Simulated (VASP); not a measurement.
These are PBE GGA, VASP's PBE PAW potentials (set 64) (plane waves; VASP 6.6.1) values and carry that method's errors.

The input files of a VASP run:

File POSCAR:
```
V
1
   -1.4862511451     1.4862511451     1.4862511451
    1.4862511451    -1.4862511451     1.4862511451
    1.4862511451     1.4862511451    -1.4862511451
V
1
Direct
  0.0000000000   0.0000000000   0.0000000000
```

**KPOINTS**
```
K-points
0
gamma
  17 17 17
0 0 0
```

INCAR:
```
ISMEAR=1
LMAXMIX=4   ! l cut-off of mixed one-centre charges
ALGO=Normal
ENCUT=500   ! plane-wave cut-off (eV)
SYSTEM=V
IBRION=2   ! conjugate gradients
EDIFFG=-0.02   ! ionic stop
LWAVE=.FALSE.
EDIFF=1E-6   ! SCF stop (eV)
NSW=40
LCHARG=.FALSE.
PREC=Accurate
SIGMA=0.1
ISIF=3   ! ions, shape and volume
NELM=100   ! most electronic steps
LASPH=.TRUE.
GGA=PE
LREAL=.FALSE.   ! projection in real space or not
PSTRESS=50
```

POTCAR, in this order: V_sv (PBE.64 set). Program: vasp_std.

**Question.** Estimate the energy per atom (σ→0), pressure, band gap (on the k-mesh).

**Answer.** 
```yaml
energy per atom (σ→0): -8.983 eV/atom
band gap (on the k-mesh): none (metal, semimetal or under 0.01 eV)
pressure: 4.90 GPa
```

File OSZICAR:
```
...
DAV:   5    -0.103357368482E+02   -0.10058E-03   -0.10058E-03  3442   0.468E-01    0.190E+01
DAV:   6    -0.901109892035E+01    0.13246E+01   -0.52522E+00  3314   0.347E+01    0.200E+00
DAV:   7    -0.899184279064E+01    0.19256E-01   -0.22032E-02  3326   0.207E+00    0.101E+00
DAV:   8    -0.898386559334E+01    0.79772E-02   -0.65411E-03  3330   0.142E+00    0.721E-02
DAV:   9    -0.898389878502E+01   -0.33192E-04   -0.92634E-05  3332   0.162E-01    0.331E-02
DAV:  10    -0.898390221930E+01   -0.34343E-05   -0.78980E-06  3302   0.342E-02    0.125E-03
DAV:  11    -0.898390294820E+01   -0.72890E-06   -0.55708E-08  1674   0.374E-03
   1 F= -.85740802E+01 E0= -.85736658E+01  d E =-.857408E+01
```

The compound is V in the bcc structure. It was relaxed first under an external pressure of 5 GPa. The run is not spin-polarised, so no magnetic state was tried.
